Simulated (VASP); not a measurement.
Level of theory: HSE06 screened hybrid, VASP's PBE PAW potentials (set 64) (plane waves; VASP).

VASP ran on this input.

POSCAR:
```
K2S
1
    0.0000000000     3.6554140000     3.6554140000
    3.6554140000     0.0000000000     3.6554140000
    3.6554140000     3.6554140000     0.0000000000
K S
2 1
Direct
  0.7500000000   0.7500000000   0.7500000000
  0.2500000000   0.2500000000   0.2500000000
  0.0000000000   0.0000000000   0.0000000000
```

KPOINTS:
```
Automatic mesh
0
Gamma
1 1 1
0 0 0
```

**INCAR**
```
GGA = PE   ! PBE
SYSTEM = K2S
NELM = 100   ! most electronic steps
LHFCALC = .TRUE.
HFSCREEN = 0.2   ! 1/Angstrom
ISIF = 2   ! forces and stress, cell fixed
PRECFOCK = Fast
LWAVE = .FALSE.
PREC = Accurate
LCHARG = .FALSE.
EDIFF = 1E-6   ! SCF stop (eV)
AEXX = 0.25
ISMEAR = 0
ENCUT = 300   ! plane-wave cut-off (eV)
ALGO = Normal
LREAL = .FALSE.
SIGMA = 0.01
LASPH = .TRUE.
ISYM = 3
```

POTCAR, in this order: K_sv S (PBE.64 set). Program: vasp_std.

What VASP printed:

File OSZICAR:
```
       N       E                     dE             d eps       ncg     rms          rms(c)
DAV:   1    -0.399406548389E+03   -0.39941E+03   -0.91015E+03    32   0.857E+02
DAV:   2    -0.537254227186E+03   -0.13785E+03   -0.13729E+03    40   0.266E+02
DAV:   3    -0.547566106104E+03   -0.10312E+02   -0.10303E+02    56   0.626E+01
DAV:   4    -0.547801737477E+03   -0.23563E+00   -0.23562E+00    48   0.835E+00
DAV:   5    -0.133946312681E+02    0.53441E+03   -0.51017E+00    32   0.260E+01    0.491E+00
DAV:   6    -0.116371173882E+02    0.17575E+01   -0.45613E+00    32   0.742E+00    0.388E+00
DAV:   7    -0.115912063869E+02    0.45911E-01   -0.16713E+00    32   0.407E+00    0.430E+00
DAV:   8    -0.116203823860E+02   -0.29176E-01   -0.16859E-01    32   0.159E+00    0.239E+00
DAV:   9    -0.116212888751E+02   -0.90649E-03   -0.23810E-02    48   0.769E-01    0.950E-01
DAV:  10    -0.116266105078E+02   -0.53216E-02   -0.82828E-03    32   0.493E-01    0.386E-01
DAV:  11    -0.116319539124E+02   -0.53434E-02   -0.23173E-03    40   0.297E-01    0.282E-01
DAV:  12    -0.116356935283E+02   -0.37396E-02   -0.75463E-04    32   0.176E-01    0.253E-01
DAV:  13    -0.116381938995E+02   -0.25004E-02   -0.46514E-04    40   0.123E-01    0.200E-01
DAV:  14    -0.116397192555E+02   -0.15254E-02   -0.22487E-04    32   0.847E-02    0.145E-01
DAV:  15    -0.116404953327E+02   -0.77608E-03   -0.95070E-05    40   0.547E-02    0.108E-01
DAV:  16    -0.116407833467E+02   -0.28801E-03   -0.36778E-05    32   0.373E-02    0.766E-02
DAV:  17    -0.116408501158E+02   -0.66769E-04   -0.16308E-05    32   0.260E-02    0.550E-02
DAV:  18    -0.116408524249E+02   -0.23090E-05   -0.77738E-06    24   0.185E-02    0.388E-02
DAV:  19    -0.116408446408E+02    0.77841E-05   -0.38879E-06    24   0.139E-02    0.269E-02
DAV:  20    -0.116408387947E+02    0.58461E-05   -0.18553E-06    24   0.963E-03    0.185E-02
DAV:  21    -0.116408355791E+02    0.32156E-05   -0.88093E-07    24   0.665E-03    0.126E-02
DAV:  22    -0.116408341971E+02    0.13820E-05   -0.41987E-07    24   0.465E-03    0.862E-03
DAV:  23    -0.116408336181E+02    0.57905E-06   -0.20271E-07    24   0.328E-03
   1 F= -.11640834E+02 E0= -.11640834E+02  d E =-.403624E-79
```

**OUTCAR**
```
------------------------ aborting loop because EDIFF is reached ----------------------------------------
  FORCE on cell =-STRESS in cart. coord.  units (eV):
  Direction    XX          YY          ZZ          XY          YZ          ZX
  --------------------------------------------------------------------------------------
  Total       -3.5128527     -3.5128527     -3.5128527     -0.0000000      0.0000000      0.0000000
  in kB      -57.6143696    -57.6143696    -57.6143696     -0.0000000      0.0000000      0.0000000
  external PRESSURE =     -57.6143696 kB  Pullay stress =       0.0000000 kB
  volume of cell :       97.69
      direct lattice vectors                 reciprocal lattice vectors
     0.000000000  3.655414000  3.655414000    -0.136783412  0.136783412  0.136783412
     3.655414000  0.000000000  3.655414000     0.136783412 -0.136783412  0.136783412
     3.655414000  3.655414000  0.000000000     0.136783412  0.136783412 -0.136783412
  FREE ENERGIE OF THE ION-ELECTRON SYSTEM (eV)
  ---------------------------------------------------
  free  energy   TOTEN  =       -11.6408336181 eV

  energy  without entropy=      -11.6408336181  energy(sigma->0) =      -11.64083362

  exchange ACFDT corr.  =         0.00000000  see jH, gK, PRB 81, 115126
```
(Selected blocks of OUTCAR.)

At this cut-off the stress carries a Pulay error, which pulls relaxed volumes low.

The structure comes from a computed database's K2S entry; how it stands against other phases isn't given here. The cell was not relaxed at this level. The k-mesh is coarse (spacing up to 1.49 per Å, 2π included), so the numbers may not be converged in it. The run is one of a series of settings (KPOINTS 1×1×1 Γ-centred mesh against the base run), some of them coarse on purpose.
